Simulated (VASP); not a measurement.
Here is the system:

```yaml
crystal:
  lattice:
    - [6.95040, 0.00000, 0.00000]
    - [0.00000, 6.95040, 0.00000]
    - [0.00000, 0.00000, 4.22030]
  atoms:
    - { symbol: Ba, position: [0.00000, 0.00000, 0.00000] }
    - { symbol: Ba, position: [0.50000, 0.50000, 0.00000] }
    - { symbol: S, position: [0.00000, 0.50000, 0.21148] }
    - { symbol: S, position: [0.50000, 0.00000, 0.78852] }
    - { symbol: S, position: [0.17796, 0.32204, 0.47477] }
    - { symbol: S, position: [0.67796, 0.17796, 0.52523] }
    - { symbol: S, position: [0.32204, 0.82204, 0.52523] }
    - { symbol: S, position: [0.82204, 0.67796, 0.47477] }
```

Calculation: r2SCAN meta-GGA, VASP's PBE PAW potentials (set 64) (plane waves; VASP). Run with 400 eV cut-off, 4×4×6 Γ-centred mesh, tetrahedra with Blöchl corrections, potentials Ba_sv S.

After the self-consistent steps, the same run also computes the bands along nine lines of six k-points each, which adds to its time.

Problem. The job: BaS$_{3}$ (sg113), 8 atoms, r2SCAN, static run with the band path, 400 eV, 4×4×6 Γ-centred mesh. Roughly how much core time does it take on a busy server core?

Solution. About 20 core-minutes (one run on a shared machine, a rough figure). It had 24 irreducible k-points, 33 bands, up to 3756 plane waves and 22 electronic steps.

The compound is BaS3 in the sg113 structure. It was relaxed first.
